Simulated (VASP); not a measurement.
Computed with PBE GGA, VASP's PBE PAW potentials (set 64) (plane waves; VASP).

A VASP calculation is set up with these files.

File POSCAR:
```
Rh(100) slab
1.0
  2.7080520098   0.0000000000   0.0000000000
  0.0000000000   2.7080520098   0.0000000000
  0.0000000000   0.0000000000  26.6067783466
Rh
6
Cartesian
  0.0000000000   1.3540260049   8.5161911861
  1.3540260049   0.0000000000  10.4310544169
  0.0000000000   1.3540260049  12.3459442545
  1.3540260049   0.0000000000  14.2608340921
  0.0000000000   1.3540260049  16.1757239297
  1.3540260049   0.0000000000  18.0905871605
```

**INCAR**
```
! general
SYSTEM  = Rh(100) slab
PREC    = Normal
ENCUT   = 400
LREAL   = .False.
LASPH   = .True.

! electronic loop
EDIFF   = 1E-5
NELM    = 100
NELMIN  = 4
ALGO    = Normal
LMAXMIX = 4

! smearing
ISMEAR  = 1
SIGMA   = 0.1

! functional
GGA     = PE

! ions
IBRION  = 2
NSW     = 50
ISIF    = 2
EDIFFG  = -0.03

! output
LWAVE   = .True.
LCHARG  = .False.

! other
LDIPOL  = .True.
IDIPOL  = 3
DIPOL   = 0.5 0.5 0.5
```

### KPOINTS
```
K-points
0
gamma
  10 10 1
0 0 0
```

POTCAR, in this order: Rh_pv (PBE.64 set). Program: vasp_std.

Output of the run:

**OUTCAR**
```
 ion  position               nearest neighbor table
   1  0.000  0.500  0.320-   2 2.71   2 2.71   2 2.71   2 2.71
   2  0.500  0.000  0.392-   1 2.71   1 2.71   1 2.71   1 2.71   3 2.71   3 2.71   3 2.71   3 2.71
  LATTYP: Found a simple tetragonal cell.
 ALAT       =     2.7080520098
 C/A-ratio  =     9.8250617973
 Subroutine PRICEL returns:
 Original cell was already a primitive cell.
 Subroutine GETGRP returns: Found 16 space group operations
The static configuration has the point symmetry D_2d.
 The point group associated with its full space group is D_4h.
The dynamic configuration has the point symmetry D_2d.
 Subroutine INISYM returns: Found 16 space group operations
 Subroutine IBZKPT returns following result:
 Found     21 irreducible k-points:

 Following reciprocal coordinates:
            Coordinates               Weight
  0.000000  0.000000  0.000000      1.000000
  0.100000  0.000000  0.000000      4.000000
  0.200000  0.000000  0.000000      4.000000
  0.300000  0.000000  0.000000      4.000000
  0.400000  0.000000  0.000000      4.000000
  0.500000  0.000000  0.000000      2.000000
  0.100000  0.100000  0.000000      4.000000
  0.200000  0.100000  0.000000      8.000000
  0.300000  0.100000  0.000000      8.000000
  0.400000  0.100000  0.000000      8.000000
  0.500000  0.100000  0.000000      4.000000
  0.200000  0.200000  0.000000      4.000000
  0.300000  0.200000  0.000000      8.000000
  0.400000  0.200000  0.000000      8.000000
  0.500000  0.200000  0.000000      4.000000
  0.300000  0.300000  0.000000      4.000000
  0.400000  0.300000  0.000000      8.000000
  0.500000  0.300000  0.000000      4.000000
  0.400000  0.400000  0.000000      4.000000
  0.500000  0.400000  0.000000      4.000000
  0.500000  0.500000  0.000000      1.000000
   k-points           NKPTS =     21   k-points in BZ     NKDIM =     21   number of bands    NBANDS=     54
...
```

OSZICAR:
```
...
DAV:  10    -0.413762998772E+02    0.60102E-01   -0.20403E-01  2388   0.425E+00    0.180E+00
DAV:  11    -0.413565597025E+02    0.19740E-01   -0.50539E-02  2434   0.165E+00    0.420E-01
DAV:  12    -0.413566752437E+02   -0.11554E-03   -0.27247E-03  2460   0.435E-01    0.408E-01
DAV:  13    -0.413554429686E+02    0.12323E-02   -0.11884E-03  2544   0.183E-01    0.172E-01
DAV:  14    -0.413551302748E+02    0.31269E-03   -0.51438E-04  2560   0.138E-01    0.485E-02
DAV:  15    -0.413551015224E+02    0.28752E-04   -0.79380E-05  2106   0.575E-02    0.123E-02
DAV:  16    -0.413551970827E+02   -0.95560E-04   -0.30019E-05  1722   0.249E-02    0.204E-02
DAV:  17    -0.413553489569E+02   -0.15187E-03   -0.19757E-05  1554   0.153E-02    0.130E-02
DAV:  18    -0.413554005858E+02   -0.51629E-04   -0.68555E-06  1436   0.879E-03    0.766E-03
DAV:  19    -0.413554303736E+02   -0.29788E-04   -0.54219E-06  1420   0.855E-03    0.337E-03
DAV:  20    -0.413554396932E+02   -0.93196E-05   -0.89825E-07  1332   0.314E-03
   1 F= -.41355440E+02 E0= -.41357252E+02  d E =-.413554E+02
       N       E                     dE             d eps       ncg     rms          rms(c)
DAV:   1    -0.411445268586E+02    0.21090E+00   -0.26210E+01  2768   0.596E+01    0.106E+00
DAV:   2    -0.415032491386E+02   -0.35872E+00   -0.30361E+00  2316   0.114E+01    0.339E+00
DAV:   3    -0.414094942547E+02    0.93755E-01   -0.29348E-01  2412   0.495E+00    0.777E-01
DAV:   4    -0.414086596599E+02    0.83459E-03   -0.40873E-02  2424   0.138E+00    0.866E-01
DAV:   5    -0.414075443844E+02    0.11153E-02   -0.19166E-02  2412   0.147E+00    0.736E-01
DAV:   6    -0.414028495882E+02    0.46948E-02   -0.96189E-03  2414   0.789E-01    0.167E-01
DAV:   7    -0.414027956176E+02    0.53971E-04   -0.74579E-04  2504   0.188E-01    0.739E-02
DAV:   8    -0.414027830203E+02    0.12597E-04   -0.80442E-05  2314   0.568E-02    0.458E-02
DAV:   9    -0.414027663033E+02    0.16717E-04   -0.48758E-05  1678   0.673E-02    0.939E-03
DAV:  10    -0.414027686969E+02   -0.23935E-05   -0.73796E-06  1236   0.164E-02
   2 F= -.41402769E+02 E0= -.41405391E+02  d E =-.473290E-01
       N       E                     dE             d eps       ncg     rms          rms(c)
DAV:   1    -0.413697709589E+02    0.32995E-01   -0.39184E+00  2792   0.230E+01    0.408E-01
DAV:   2    -0.414201891416E+02   -0.50418E-01   -0.43648E-01  2316   0.428E+00    0.122E+00
DAV:   3    -0.414081581075E+02    0.12031E-01   -0.40725E-02  2396   0.169E+00    0.315E-01
DAV:   4    -0.414079644578E+02    0.19365E-03   -0.55244E-03  2424   0.519E-01    0.330E-01
DAV:   5    -0.414080510368E+02   -0.86579E-04   -0.33731E-03  2414   0.601E-01    0.315E-01
DAV:   6    -0.414071661750E+02    0.88486E-03   -0.20490E-03  2412   0.392E-01    0.453E-02
DAV:   7    -0.414071703679E+02   -0.41930E-05   -0.12543E-04  2306   0.780E-02    0.299E-02
DAV:   8    -0.414071691144E+02    0.12536E-05   -0.98923E-06  1306   0.228E-02
   3 F= -.41407169E+02 E0= -.41410040E+02  d E =-.517294E-01
       N       E                     dE             d eps       ncg     rms          rms(c)
DAV:   1    -0.414017851885E+02    0.53852E-02   -0.73133E-01  2808   0.101E+01    0.181E-01
DAV:   2    -0.414097091522E+02   -0.79240E-02   -0.75499E-02  2274   0.182E+00    0.359E-01
DAV:   3    -0.414098660099E+02   -0.15686E-03   -0.97710E-03  2460   0.749E-01    0.331E-01
DAV:   4    -0.414087037448E+02    0.11623E-02   -0.29530E-03  2452   0.421E-01    0.759E-02
DAV:   5    -0.414086975270E+02    0.62178E-05   -0.29107E-04  2410   0.167E-01    0.695E-02
DAV:   6    -0.414086768494E+02    0.20678E-04   -0.18325E-04  2328   0.130E-01    0.387E-02
DAV:   7    -0.414086716963E+02    0.51531E-05   -0.23794E-05  1360   0.370E-02
   4 F= -.41408672E+02 E0= -.41411490E+02  d E =-.150258E-02
       N       E                     dE             d eps       ncg     rms          rms(c)
DAV:   1    -0.413826071366E+02    0.26070E-01   -0.28513E+00  2808   0.199E+01    0.356E-01
DAV:   2    -0.414132753390E+02   -0.30668E-01   -0.29483E-01  2274   0.358E+00    0.675E-01
DAV:   3    -0.414144600047E+02   -0.11847E-02   -0.36388E-02  2460   0.147E+00    0.673E-01
DAV:   4    -0.414096989037E+02    0.47611E-02   -0.11970E-02  2456   0.826E-01    0.140E-01
DAV:   5    -0.414097431123E+02   -0.44209E-04   -0.12077E-03  2442   0.338E-01    0.149E-01
DAV:   6    -0.414096135790E+02    0.12953E-03   -0.82584E-04  2360   0.288E-01    0.801E-02
DAV:   7    -0.414095830785E+02    0.30500E-04   -0.10116E-04  2394   0.737E-02    0.260E-02
DAV:   8    -0.414095813494E+02    0.17292E-05   -0.17259E-05  1452   0.327E-02
   5 F= -.41409581E+02 E0= -.41412262E+02  d E =-.241223E-02
       N       E                     dE             d eps       ncg     rms          rms(c)
DAV:   1    -0.414056644239E+02    0.39187E-02   -0.51410E-01  2762   0.836E+00    0.160E-01
DAV:   2    -0.414116992920E+02   -0.60349E-02   -0.54149E-02  2286   0.153E+00    0.388E-01
DAV:   3    -0.414112478996E+02    0.45139E-03   -0.88584E-03  2476   0.727E-01    0.267E-01
DAV:   4    -0.414104762898E+02    0.77161E-03   -0.19214E-03  2486   0.337E-01    0.623E-02
DAV:   5    -0.414104808178E+02   -0.45280E-05   -0.21078E-04  2402   0.151E-01    0.599E-02
DAV:   6    -0.414104683261E+02    0.12492E-04   -0.99619E-05  2082   0.970E-02    0.328E-02
DAV:   7    -0.414104679724E+02    0.35376E-06   -0.17200E-05  1348   0.313E-02
   6 F= -.41410468E+02 E0= -.41413190E+02  d E =-.886623E-03
       N       E                     dE             d eps       ncg     rms          rms(c)
DAV:   1    -0.413682761386E+02    0.42192E-01   -0.46238E+00  2754   0.251E+01    0.481E-01
DAV:   2    -0.414230085614E+02   -0.54732E-01   -0.49240E-01  2286   0.460E+00    0.115E+00
DAV:   3    -0.414190418428E+02    0.39667E-02   -0.73366E-02  2476   0.223E+00    0.803E-01
DAV:   4    -0.414121063994E+02    0.69354E-02   -0.18143E-02  2492   0.101E+00    0.183E-01
DAV:   5    -0.414121935064E+02   -0.87107E-04   -0.20318E-03  2440   0.470E-01    0.194E-01
DAV:   6    -0.414119788122E+02    0.21469E-03   -0.10439E-03  2368   0.325E-01    0.967E-02
DAV:   7    -0.414119506550E+02    0.28157E-04   -0.15226E-04  2502   0.886E-02    0.306E-02
DAV:   8    -0.414119476745E+02    0.29805E-05   -0.25765E-05  1492   0.350E-02
   7 F= -.41411948E+02 E0= -.41414787E+02  d E =-.236633E-02
       N       E                     dE             d eps       ncg     rms          rms(c)
DAV:   1    -0.414069963860E+02    0.49543E-02   -0.54050E-01  2762   0.857E+00    0.165E-01
DAV:   2    -0.414133234637E+02   -0.63271E-02   -0.56912E-02  2286   0.157E+00    0.394E-01
DAV:   3    -0.414128762999E+02    0.44716E-03   -0.93511E-03  2468   0.751E-01    0.276E-01
DAV:   4    -0.414120493054E+02    0.82699E-03   -0.20089E-03  2486   0.347E-01    0.633E-02
DAV:   5    -0.414120572649E+02   -0.79595E-05   -0.22694E-04  2404   0.158E-01    0.629E-02
DAV:   6    -0.414120455263E+02    0.11739E-04   -0.10776E-04  2132   0.102E-01    0.342E-02
DAV:   7    -0.414120444149E+02    0.11114E-05   -0.18730E-05  1362   0.328E-02
   8 F= -.41412044E+02 E0= -.41414916E+02  d E =-.246307E-02
       N       E                     dE             d eps       ncg     rms          rms(c)
DAV:   1    -0.414105473862E+02    0.14981E-02   -0.18592E-01  2808   0.508E+00    0.878E-02
DAV:   2    -0.414125220699E+02   -0.19747E-02   -0.19109E-02  2268   0.910E-01    0.162E-01
DAV:   3    -0.414125433330E+02   -0.21263E-04   -0.20080E-03  2476   0.339E-01    0.148E-01
DAV:   4    -0.414123129973E+02    0.23034E-03   -0.63074E-04  2438   0.195E-01    0.393E-02
DAV:   5    -0.414123230703E+02   -0.10073E-04   -0.10160E-04  2042   0.917E-02    0.466E-02
DAV:   6    -0.414123045135E+02    0.18557E-04   -0.93073E-05  2030   0.100E-01    0.180E-02
DAV:   7    -0.414123037648E+02    0.74869E-06   -0.60512E-06  1194   0.216E-02
   9 F= -.41412304E+02 E0= -.41415217E+02  d E =-.259350E-03
```

**OUTCAR**
```
------------------------ aborting loop because EDIFF is reached ----------------------------------------
  FORCE on cell =-STRESS in cart. coord.  units (eV):
  Direction    XX          YY          ZZ          XY          YZ          ZX
  --------------------------------------------------------------------------------------
  Total       -2.8698168     -2.8698168     -0.7007187      0.0000000      0.0000000      0.0000000
  in kB      -23.5645130    -23.5645130     -5.7537107      0.0000000      0.0000000      0.0000000
  external PRESSURE =     -17.6275789 kB  Pullay stress =       0.0000000 kB
  volume of cell :      195.12
      direct lattice vectors                 reciprocal lattice vectors
     2.708052010  0.000000000  0.000000000     0.369269126  0.000000000  0.000000000
     0.000000000  2.708052010  0.000000000     0.000000000  0.369269126  0.000000000
     0.000000000  0.000000000 26.606778347     0.000000000  0.000000000  0.037584408
 POSITION                                       TOTAL-FORCE (eV/Angst)
 -----------------------------------------------------------------------------------
      0.00000      1.35403      8.59265         0.000000     -0.000000     -0.010337
      1.35403      0.00000     10.42180        -0.000000      0.000000      0.000908
      0.00000      1.35403     12.33685         0.000000      0.000000      0.013062
      1.35403      0.00000     14.26993         0.000000      0.000000     -0.013062
      0.00000      1.35403     16.18497         0.000000      0.000000     -0.000908
      1.35403      0.00000     18.01413        -0.000000      0.000000      0.010337
 -----------------------------------------------------------------------------------
    total drift:                                0.000000      0.000000     -0.000000
  FREE ENERGIE OF THE ION-ELECTRON SYSTEM (eV)
  ---------------------------------------------------
  free  energy   TOTEN  =       -41.4123037648 eV

  energy  without entropy=      -41.4210435325  energy(sigma->0) =      -41.41521702

 reached required accuracy - stopping structural energy minimisation
```
(Selected blocks of OUTCAR.)

### CONTCAR
```
Rh(100) slab
   1.00000000000000
     2.7080520097999998    0.0000000000000000    0.0000000000000000
     0.0000000000000000    2.7080520097999998    0.0000000000000000
     0.0000000000000000    0.0000000000000000   26.6067783465999987
  Rh
     6
Direct
     0.0000000000000000    0.5000000000000000    0.3229496764719800
     0.5000000000000000    0.0000000000000000    0.3916973498484140
     0.0000000000000000    0.5000000000000000    0.4636731781702795
     0.5000000000000000    0.0000000000000000    0.5363268218297206
     0.0000000000000000    0.5000000000000000    0.6083026501515859
     0.5000000000000000    0.0000000000000000    0.6770503235280199
```

The cell is a thin slab with vacuum, built from Rh (fcc): (100) face.
